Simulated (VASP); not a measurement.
A convergence study with VASP on Dy (hcp): one setting is varied, all else stays as given below, so the limit is that of these other settings.

```
CELL_PARAMETERS angstrom
      1.79500    -3.10903     0.00000
      1.79500     3.10903     0.00000
      0.00000     0.00000     5.65000
ATOMIC_POSITIONS crystal
  Dy 0.33333 0.66667 0.25000
  Dy 0.66667 0.33333 0.75000
```

Calculation: PBE GGA, VASP's PBE PAW potentials (set 64) (plane waves; VASP). The tightest run used: 550 eV cut-off, 21×21×11 Γ-centred mesh, tetrahedra with Blöchl corrections, potentials Dy_3.

The 4f electrons are frozen in the core of the lanthanide potential, so 4f levels and their magnetism are missing.

```
setting     E (eV/atom)  pressure (GPa)  irreducible k-points
----------  -----------  --------------  --------------------
3×3×2 mesh      -4.5211           -0.79                     6
4×4×2 mesh      -4.5225            0.75                     8
5×5×3 mesh      -4.5112            0.61                    10
6×6×3 mesh      -4.5499           -0.03                    14
```

These are the cheaper rows. They scatter instead of closing in on a limit, so the results at the 21×21×11 mesh can't be extrapolated from them and need the dense mesh itself.

The 21×21×11 mesh gives:
```csv
quantity,tightest run,last row shown is off by
E (eV/atom),-4.5327,-0.0173
pressure (GPa),0.43,-0.46
```

The metal is Dy in the hcp structure. The cell was not relaxed at this level.
